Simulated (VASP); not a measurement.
VASP ran on this input.

File POSCAR:
```
EuN
1
    3.4943698003     0.0000000000     0.0000000000
    0.0000000000     3.4944279353     0.0000000000
    0.0000000000     0.0000000000     6.1528479470
Eu N
2 2
Direct
  0.0000000000   0.5000000000   0.0000000000
  0.5000000000   0.0000000000   0.5000000000
  0.0000000000   0.0000000000   0.2500000000
  0.0000000000   0.0000000000   0.7500000000
```

File KPOINTS:
```
Automatic mesh
0
Gamma
5 5 3
0 0 0
```

INCAR:
```
SYSTEM = EuN
PREC = Accurate
ENCUT = 520
EDIFF = 1E-6
NELM = 100
ALGO = Normal
LREAL = .FALSE.
LASPH = .TRUE.
ISMEAR = 0
SIGMA = 0.05
GGA = PE
LMAXMIX = 6
LWAVE = .FALSE.
LCHARG = .FALSE.
ISIF = 2
```

POTCAR, in this order: Eu_2 N (PBE.64 set). Program: vasp_std.

Question: Leaving the potentials aside, one choice in this input is risky. Which, and does it do harm here?

Answer: The risk: the lattice vectors carry noise near SYMPREC. Here it breaks the tetragonal symmetry: VASP finds 8 symmetry operations instead of 16, and needs 18 k-points instead of 12. That costs time but does the result no harm: the run (PBE GGA, plane waves, VASP's PBE PAW potentials (set 64)) converges to the same energy and pressure as with the safe setting.
OSZICAR:
```
       N       E                     dE             d eps       ncg     rms          rms(c)
DAV:   1     0.251004301604E+03    0.25100E+03   -0.10670E+04   612   0.142E+03
DAV:   2     0.961038816440E+01   -0.24139E+03   -0.23906E+03   983   0.544E+02
DAV:   3    -0.230752339626E+02   -0.32686E+02   -0.32368E+02  1057   0.133E+02
DAV:   4    -0.242578507209E+02   -0.11826E+01   -0.11469E+01   944   0.271E+01
DAV:   5    -0.242773694220E+02   -0.19519E-01   -0.19464E-01  1048   0.395E+00    0.295E+01
DAV:   6    -0.204643830735E+02    0.38130E+01   -0.22820E+01  1056   0.305E+01    0.240E+01
DAV:   7    -0.203535839049E+02    0.11080E+00   -0.78008E-01   920   0.684E+00    0.121E+01
DAV:   8    -0.203144921192E+02    0.39092E-01   -0.16490E-01   848   0.361E+00    0.533E-01
DAV:   9    -0.203166072419E+02   -0.21151E-02   -0.15247E-02   896   0.106E+00    0.283E-01
DAV:  10    -0.203181153733E+02   -0.15081E-02   -0.12579E-03   808   0.299E-01    0.747E-02
DAV:  11    -0.203184013433E+02   -0.28597E-03   -0.25728E-04   848   0.128E-01    0.337E-02
DAV:  12    -0.203184271226E+02   -0.25779E-04   -0.78424E-05   896   0.574E-02    0.171E-02
DAV:  13    -0.203184260122E+02    0.11104E-05   -0.23119E-05   960   0.312E-02    0.539E-03
DAV:  14    -0.203184260067E+02    0.54595E-08   -0.34419E-06   632   0.124E-02
   1 F= -.20318426E+02 E0= -.20314066E+02  d E =-.871969E-02
```

The structure was generated: EuN was put into the PtS type (P4_2/mmc), which need not be its known phase. The cell was not relaxed at this level. The 4f electrons are frozen in the core of the lanthanide potential, so 4f levels, which can set the real gap, and their magnetism are missing. Eu_2 also fixes europium as divalent, while in real EuN it is trivalent, so the energy and the metallic state here don't describe real EuN.
